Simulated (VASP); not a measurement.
# TiCo: magnetic anisotropy

Wanted: the direction that the moments computed here prefer; whether the crystal orders in nature is another question. The start is a computed cell from the Materials Project.

Main program and level: VASP 6.6.1; LDA, DFT+U (Co d 6 eV), spin-polarised from a ferromagnetic start (one magnetic atom a cell); plane waves and PAW (Co, Ti), in the first sound run; inputs show where later runs differ.

## (1) The starting structure

The structure is cubic, space group Pm-3m (No. 221). Conventional cell: a = 2.986 Å, b = 2.986 Å, c = 2.986 Å, α = 90.00°, β = 90.00°, γ = 90.00°. Nearest to Co lie 8 Ti at 2.59 Å. Ti has 8 Co at 2.59 Å nearest. Farther neighbours are not listed.

Coordinates:

```xyz
2
Lattice="2.9861 0.0000 0.0000 0.0000 2.9861 0.0000 0.0000 0.0000 2.9861" Properties=species:S:1:pos:R:3 pbc="T T T"
Co    1.4931    1.4931    1.4931
Ti    0.0000    0.0000    0.0000
```

## (2) Collinear ground state

The anisotropy comes from spin-orbit coupling, which is added later on top of this collinear state; its density is saved here.

INCAR reads:

```
SYSTEM = TiCo
PREC = Accurate
ENCUT = 350
EDIFF = 1E-07
NELM = 150
ISMEAR = 0
SIGMA = 0.1
LREAL = .FALSE.
ALGO = Normal
GGA = CA
NBANDS = 15
ISPIN = 2
MAGMOM = 2 0
LDAU = .TRUE.
LDAUTYPE = 2
LDAUL = 2 -1
LDAUU = 6 0
LDAUJ = 0 0
LDAUPRINT = 1
LASPH = .TRUE.
LMAXMIX = 4
LORBIT = 11
LWAVE = .FALSE.
LCHARG = .TRUE.
KPAR = 2
AMIX = 0.2
BMIX = 1E-04
AMIX_MAG = 0.8
BMIX_MAG = 1E-04
```

POSCAR reads:

```
TiCo
1.0
    2.9861109900      0.0000000000      0.0000000000
    0.0000000000      2.9861109900      0.0000000000
    0.0000000000      0.0000000000      2.9861109900
Co Ti
1 1
Direct
    0.5000000000      0.5000000000      0.5000000000
    0.0000000000      0.0000000000      0.0000000000
```

KPOINTS reads:

```
Automatic mesh
0
Gamma
9 9 9
0 0 0
```

The projector-augmented-wave data sets are Co and Ti (LDA family, release 64).

Launch:

```console
mpirun -np 2 vasp_std
```

The program printed:

```text
[banner, memory and clock lines left out]
running    2 mpi-ranks, on    1 nodes
 distrk:  each k-point on    1 cores,    2 groups
 distr:  one band on    1 cores,    1 groups

 POSCAR found type information on POSCAR CoTi
 POSCAR found :  2 types and       2 ions
 LDA part: xc-table for (Slater(with rela. corr.)+CA(PZ))
 , standard interpolation
 POSCAR, INCAR and KPOINTS ok, starting setup
 FFT: planning ... GRIDC
 FFT: planning ... GRID_SOFT
 FFT: planning ... GRID
 WAVECAR not read
 entering main loop
       N       E                     dE             d eps       ncg     rms          rms(c)
DAV:   1     0.386519615478E+02    0.38652E+02   -0.43377E+03  2244   0.676E+02
DAV:   2    -0.130242128684E+02   -0.51676E+02   -0.47333E+02  2142   0.148E+02
DAV:   3    -0.143189483252E+02   -0.12947E+01   -0.12887E+01  2457   0.314E+01
DAV:   4    -0.143316536829E+02   -0.12705E-01   -0.12704E-01  2953   0.265E+00
DAV:   5    -0.143317633102E+02   -0.10963E-03   -0.10963E-03  2508   0.196E-01    0.156E+01
DAV:   6    -0.131888186710E+02    0.11429E+01   -0.21164E+00  2494   0.136E+01    0.971E+00
DAV:   7    -0.128901441468E+02    0.29867E+00   -0.25197E+00  2387   0.255E+01    0.518E+00
DAV:   8    -0.129095297575E+02   -0.19386E-01   -0.13631E+00  2511   0.930E+00    0.241E+00
DAV:   9    -0.129289197774E+02   -0.19390E-01   -0.12792E-01  2415   0.474E+00    0.208E+00
DAV:  10    -0.130439235223E+02   -0.11500E+00   -0.23388E-01  2789   0.321E+00    0.980E-01
DAV:  11    -0.130681216304E+02   -0.24198E-01   -0.37552E-02  2435   0.222E+00    0.432E-01
DAV:  12    -0.130703172420E+02   -0.21956E-02   -0.64941E-03  2480   0.803E-01    0.203E-01
DAV:  13    -0.130711767491E+02   -0.85951E-03   -0.74421E-04  2273   0.267E-01    0.128E-01
DAV:  14    -0.130727395886E+02   -0.15628E-02   -0.15629E-03  2531   0.403E-01    0.521E-02
DAV:  15    -0.130727670627E+02   -0.27474E-04   -0.92782E-05  2437   0.931E-02    0.232E-02
DAV:  16    -0.130727819936E+02   -0.14931E-04   -0.22703E-05  2894   0.579E-02    0.813E-03
DAV:  17    -0.130727809673E+02    0.10263E-05   -0.27515E-06  2655   0.203E-02    0.734E-03
DAV:  18    -0.130727809480E+02    0.19290E-07   -0.90721E-07  2756   0.111E-02
   1 F= -.13072781E+02 E0= -.13068821E+02  d E =-.792016E-02  mag=     1.2023
```

Elapsed: 12 s, on 2 MPI ranks of AMD EPYC 7R43, shared host; peak memory 0.18 GiB; 22 s of CPU time.

Lines that name or quote the potential files are left out of all logs, and their timing lines are given in words.

From OUTCAR (step 2):

```text
ion  position               nearest neighbor table
   1  0.500  0.500  0.500-   2 2.59   2 2.59   2 2.59   2 2.59   2 2.59   2 2.59   2 2.59   2 2.59

  LATTYP: Found a simple cubic cell.
 ALAT       =     2.9861109900

 Subroutine GETGRP returns: Found 48 space group operations
 (whereof 48 operations were pure point group operations)

The static configuration has the point symmetry O_h .

 Found     35 irreducible k-points:

   k-points           NKPTS =     35   k-points in BZ     NKDIM =     35   number of bands    NBANDS=     15

   dimension x,y,z NGX =    18 NGY =   18 NGZ =   18
   dimension x,y,z NGXF=    36 NGYF=   36 NGZF=   36

   ENCUT  =  350.0 eV  25.72 Ry    5.07 a.u.   4.56  4.56  4.56*2*pi/ulx,y,z

   NELECT =      13.0000    total number of electrons

 k-points in reciprocal lattice and weights: Automatic mesh
   0.00000000  0.00000000  0.00000000       0.001
   0.11111111  0.00000000  0.00000000       0.008
   0.22222222  0.00000000  0.00000000       0.008
   0.33333333  0.00000000  0.00000000       0.008
   0.44444444  0.00000000  0.00000000       0.008
   0.11111111  0.11111111  0.00000000       0.016
   0.22222222  0.11111111  0.00000000       0.033
   0.33333333  0.11111111  0.00000000       0.033
   0.44444444  0.11111111  0.00000000       0.033
[...]
0.44444444  0.44444444  0.33333333       0.033
   0.44444444  0.44444444  0.44444444       0.011

atom =   1  type =  1  l = 2

 onsite density matrix

spin component  1

  0.9002  0.0000  0.0000  0.0000 -0.0000
  0.0000  0.9002  0.0000  0.0000 -0.0000
  0.0000  0.0000  0.9385 -0.0000 -0.0000
  0.0000  0.0000 -0.0000  0.9002 -0.0000
 -0.0000 -0.0000 -0.0000 -0.0000  0.9385

spin component  2

  0.8481  0.0000 -0.0000  0.0000  0.0000
  0.0000  0.8481 -0.0000  0.0000  0.0000
 -0.0000 -0.0000  0.1390  0.0000  0.0000
  0.0000  0.0000  0.0000  0.8481  0.0000
  0.0000  0.0000  0.0000  0.0000  0.1390

 occupancies and eigenvectors

  o =  0.1390  v =  0.0000  0.0000  0.0000  0.0000  0.0000  0.0000 -0.0000  0.9974  0.0000 -0.0723      0.0000  0.0000  0.0000  0.0000  0.0000  0.0000  0.0000  0.0000  0.0000  0.0000
  o =  0.1390  v =  0.0000  0.0000  0.0000  0.0000  0.0000  0.0000 -0.0000 -0.0723  0.0000 -0.9974      0.0000  0.0000  0.0000  0.0000  0.0000  0.0000  0.0000  0.0000  0.0000  0.0000
  o =  0.8481  v =  0.0000  0.0000  0.0000  0.0000  0.0000  1.0000  0.0000  0.0000  0.0000  0.0000      0.0000  0.0000  0.0000  0.0000  0.0000  0.0000  0.0000  0.0000  0.0000  0.0000
  o =  0.8481  v =  0.0000  0.0000  0.0000  0.0000  0.0000  0.0000  0.0740 -0.0000  0.9973  0.0000      0.0000  0.0000  0.0000  0.0000  0.0000  0.0000  0.0000  0.0000  0.0000  0.0000
  o =  0.8481  v =  0.0000  0.0000  0.0000  0.0000  0.0000  0.0000 -0.9973  0.0000  0.0740  0.0000      0.0000  0.0000  0.0000  0.0000  0.0000  0.0000  0.0000  0.0000  0.0000  0.0000
  o =  0.9002  v =  0.0000 -0.9980 -0.0000 -0.0636  0.0000  0.0000  0.0000  0.0000  0.0000  0.0000      0.0000  0.0000  0.0000  0.0000  0.0000  0.0000  0.0000  0.0000  0.0000  0.0000
  o =  0.9002  v =  1.0000  0.0000  0.0000  0.0000  0.0000  0.0000  0.0000  0.0000  0.0000  0.0000      0.0000  0.0000  0.0000  0.0000  0.0000  0.0000  0.0000  0.0000  0.0000  0.0000
  o =  0.9002  v =  0.0000  0.0636  0.0000 -0.9980  0.0000  0.0000  0.0000  0.0000  0.0000  0.0000      0.0000  0.0000  0.0000  0.0000  0.0000  0.0000  0.0000  0.0000  0.0000  0.0000
  o =  0.9385  v =  0.0000 -0.0000  0.0843 -0.0000 -0.9964  0.0000  0.0000  0.0000  0.0000  0.0000      0.0000  0.0000  0.0000  0.0000  0.0000  0.0000  0.0000  0.0000  0.0000  0.0000
  o =  0.9385  v =  0.0000  0.0000 -0.9964 -0.0000 -0.0843  0.0000  0.0000  0.0000  0.0000  0.0000      0.0000  0.0000  0.0000  0.0000  0.0000  0.0000  0.0000  0.0000  0.0000  0.0000

 average (electrostatic) potential at core
       1 -81.5999       2 -23.9516

 E-fermi :   6.1291

 spin component 1
 k-point     1 :       0.0000    0.0000    0.0000
  band No.  band energies     occupation
    ...
      2       0.2099      1.00000
      3       0.2099      1.00000
      4       2.4400      1.00000
      5       2.4400      1.00000
      6       2.4400      1.00000
      7       6.2762      0.01875
      8       6.2762      0.01875
      9       8.9757      0.00000
     10       8.9757      0.00000
     11       8.9757      0.00000
    ...

 k-point     2 :       0.1111    0.0000    0.0000
  band No.  band energies     occupation
    ...
      2       0.2695      1.00000
      3       0.3154      1.00000
      4       2.4172      1.00000
      5       2.4172      1.00000
      6       2.4648      1.00000
      7       6.2251      0.08732
      8       6.3114      0.00496
      9       8.6905      0.00000
     10       8.6905      0.00000
     11       8.9474      0.00000
    ...

 k-point     3 :       0.2222    0.0000    0.0000
  band No.  band energies     occupation
    ...
      3       0.6195      1.00000
      4       2.3625      1.00000
      5       2.3625      1.00000
      6       2.5281      1.00000
      7       6.0876      0.72147
      8       6.2862      0.01312
      9       8.0825      0.00000
     10       8.0825      0.00000
     11       8.8743      0.00000
     12      12.1717      0.00000
    ...

 k-point     4 :       0.3333    0.0000    0.0000
  band No.  band energies     occupation
    ...
      4       2.3047      1.00000
      5       2.3047      1.00000
      6       2.6035      1.00000
      7       5.7907      1.00000
      8       5.9150      0.99877
      9       7.5127      0.00000
     10       7.5127      0.00000
     11       8.7890      0.00000
     12      10.8585      0.00000
     13      18.2949      0.00000
    ...

 k-point     5 :       0.4444    0.0000    0.0000
  band No.  band energies     occupation
    ...
      4       2.2683      1.00000
      5       2.4287      1.00000
      6       2.6534      1.00000
      7       4.7001      1.00000
      8       5.7914      1.00000
      9       7.1851      0.00000
     10       7.1851      0.00000
     11       8.7319      0.00000
     12      10.4016      0.00000
     13      19.3086      0.00000
    ...

 k-point     6 :       0.1111    0.1111    0.0000
  band No.  band energies     occupation
    ...
      2       0.3455      1.00000
      3       0.3985      1.00000
      4       2.3693      1.00000
      5       2.3909      1.00000
      6       2.4981      1.00000
      7       6.2358      0.06559
      8       6.3193      0.00356
      9       8.3946      0.00000
     10       8.4965      0.00000
     11       8.9010      0.00000
    ...

  Total       -0.7003293     -0.7003293     -0.7003293     -0.0000000      0.0000000     -0.0000000
  in kB      -42.1400488    -42.1400488    -42.1400488     -0.0000000      0.0000000     -0.0000000
  external PRESSURE =     -42.1400488 kB  Pullay stress =       0.0000000 kB

  energy-cutoff  :      350.00
  volume of cell :       26.63
      direct lattice vectors                 reciprocal lattice vectors
     2.986110990  0.000000000  0.000000000     0.334883735  0.000000000  0.000000000
     0.000000000  2.986110990  0.000000000     0.000000000  0.334883735  0.000000000
     0.000000000  0.000000000  2.986110990     0.000000000  0.000000000  0.334883735

 POSITION                                       TOTAL-FORCE (eV/Angst)
 -----------------------------------------------------------------------------------
      1.49306      1.49306      1.49306         0.000000      0.000000      0.000000
      0.00000      0.00000      0.00000         0.000000      0.000000      0.000000
 -----------------------------------------------------------------------------------
    total drift:                                0.000000     -0.000000      0.000000

  FREE ENERGIE OF THE ION-ELECTRON SYSTEM (eV)
  ---------------------------------------------------
  free  energy   TOTEN  =       -13.0727809480 eV

  energy  without entropy=      -13.0648607860  energy(sigma->0) =      -13.06882087

 total charge
# of ion       s       p       d       tot
------------------------------------------
    1        0.545   0.470   7.372   8.386
    2        0.552   0.712   2.462   3.727
--------------------------------------------------
tot          1.097   1.182   9.834  12.113

 magnetization (x)
# of ion       s       p       d       tot
------------------------------------------
    1        0.024  -0.036   1.755   1.743
    2       -0.012  -0.095  -0.410  -0.516
--------------------------------------------------
tot          0.012  -0.130   1.346   1.227

[... 6 further parts left out ...]
```

The cell holds one magnetic atom, so no antiferromagnetic order fits into it. The k-mesh is coarse for a metal. A U on the itinerant d states of such a compound is hard to justify; it moves the bands at the Fermi level and favours large moments. The data set Ti keeps the semicore shell frozen, which is cheaper and a little less accurate.

Numbers from this step:

* electronic cycles: 18
* electrons: 13
* free energy (TOTEN): -13.07 eV
* energy at zero smearing: -13.07 eV
* Fermi energy: 6.129 eV
* moment of the cell, from the last line of the log: 1.202 μB
* labelled metallic, from the levels on this mesh: yes

Spin moment in the PAW sphere by atom:

```csv
atom,spin moment in the PAW sphere (μB)
Co1,1.74
Ti2,-0.52
```

Spin density in the ac plane at fractional y = 0.000, with atoms of Ti within 0.2 Å of it.

Ten even steps from '0' (-0.21 e/Å³) to '9' (0.00 e/Å³):
```
013578888887531
235788888888753
457888999988875
678899999999887
888899999999888
888999999999988
888999999999988
888999999999988
888999999999988
888899999999888
678899999999887
457888999988875
235788888888753
013578888887531
002468888886420
```
Columns run along a (3.0 Å), rows up along c (3.0 Å). Atoms in or near the plane, at fractional coordinates: Ti at (0.00, 0.00).

Valence density in the ac plane at fractional y = 0.000, with atoms of Ti within 0.2 Å of it. It is the smooth field of the valence electrons, not physical close to the nuclei.

Ten even steps from '_' (0.2 e/Å³) to '@' (1.2 e/Å³):
```
%%##++--..____________..--++##
**++==::________________::==++
----::..________________..::--
....________________________..
______________________________
______________________________
______________________________
______________________________
______________________________
______________________________
....________________________..
----::..________________..::--
**++==::________________::==++
%%##++--..____________..--++##
@@%%**--..____________..--**%%
```
Columns run along a (3.0 Å), rows up along c (3.0 Å). Atoms in or near the plane, at fractional coordinates: Ti at (0.00, 0.00).

[end of part 1 of 3]

[Lines on the potential files, build, host, timing and source positions are cut from VASP's logs without a mark.]

[Logs are printed without paths, hosts, clocks, repeated set-up lines and the standing remarks that a program may print on its own settings, such as how far it seeks lower states.]

[Hosts, paths, dates, database ids (printed as entryN), source tags and the programs' standing remarks are cut or masked in the printed files.]

[Runs that stopped without an error message from VASP are left out.]

[In band tables of VASP the shares of atoms and orbitals are scaled to a sum of 1 inside the atoms' spheres.]
